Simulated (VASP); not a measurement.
Level of theory: exact exchange on PBE orbitals, VASP's PBE PAW potentials (set 64) (plane waves; VASP).

Input for VASP

**INCAR**
```
LREAL = F   ! projection in real space or not
ALDAC = 0.0
AEXX = 1.0
LHFCALC = T
NELM = 1   ! most electronic steps
EDIFF = 1E-8
LCHARG = F
ENCUT = 500   ! plane-wave cut-off (eV)
PREC = Normal
AGGAC = 0.0
PRECFOCK = Normal
LWAVE = F
ALGO = Eigenval
ISYM = 3
ISMEAR = 0   ! Gaussian
SIGMA = 0.01   ! width (eV)
SYSTEM = BN
GGA = PE
LASPH = T   ! aspherical one-centre terms
```

KPOINTS:
```
Automatic
0
gamma
6 6 6
0 0 0
```

POSCAR:
```
BN
1
    0.0000000000     1.7830710000     1.7830710000
    1.7830710000     0.0000000000     1.7830710000
    1.7830710000     1.7830710000     0.0000000000
B N
1 1
Direct
  0.0000000000   0.0000000000   0.0000000000
  0.2500000000   0.2500000000   0.2500000000
```

POTCAR, in this order: B_GW N_GW_new (PBE.64 set). Program: vasp_std. Read from the step before: WAVECAR.

The resulting files:

### OSZICAR
```
       N       E                     dE             d eps       ncg     rms          rms(c)
EIG:   1    -0.295281261805E+02   -0.29528E+02    0.00000E+00     0   0.000E+00
   1 F= -.29528126E+02 E0= -.29528126E+02  d E =-.389111E-67
```

### OUTCAR
```
------------------------ aborting loop because EDIFF is reached ----------------------------------------
  volume of cell :       11.34
      direct lattice vectors                 reciprocal lattice vectors
     0.000000000  1.783071000  1.783071000    -0.280415082  0.280415082  0.280415082
     1.783071000  0.000000000  1.783071000     0.280415082 -0.280415082  0.280415082
     1.783071000  1.783071000  0.000000000     0.280415082  0.280415082 -0.280415082
  FREE ENERGIE OF THE ION-ELECTRON SYSTEM (eV)
  ---------------------------------------------------
  free  energy   TOTEN  =       -29.5281261805 eV

  energy  without entropy=      -29.5281261805  energy(sigma->0) =      -29.52812618

  exchange ACFDT corr.  =         0.00000000  see jH, gK, PRB 81, 115126
```
(Selected blocks of OUTCAR.)

The energy here is that of exact exchange on PBE orbitals and holds no correlation energy.

The compound is BN in the zinc blende structure. This cell is one point of a volume scan, at 0.96 of the reference volume. The k-mesh is coarse (spacing up to 0.51 per Å, 2π included), so the numbers may not be converged in it.
